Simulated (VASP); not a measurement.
Input:

```xyz
2
Lattice="0.0000 2.4900 2.4153 2.4900 0.0000 2.4153 2.4900 2.4900 0.0000" Properties=species:S:1:pos:R:3 pbc="T T T"
Gd     0.0000     0.0000     0.0000
N      2.4900     2.4900     2.4153
```

All values below come from PBE GGA, VASP's PBE PAW potentials (set 64) (plane waves; VASP). Settings: 600 eV cut-off, 12×12×12 Γ-centred mesh, first-order Methfessel-Paxton smearing of 0.10 eV, potentials Gd_3 N.

The 4f electrons are frozen in the core of the lanthanide potential, so 4f levels, which can set the real gap, and their magnetism are missing.

Estimate the energy per atom (σ→0), pressure, band gap (on the k-mesh) with the smallest direct gap where there is one.

```json
{
  "band gap (on the k-mesh)": "none (metal, semimetal or under 0.01 eV)",
  "energy per atom (σ→0)": "-8.068 eV/atom",
  "pressure": "54.2 kbar"
}
```

The compound is GdN in the rock salt structure. This cell was strained or had an atom moved on purpose.
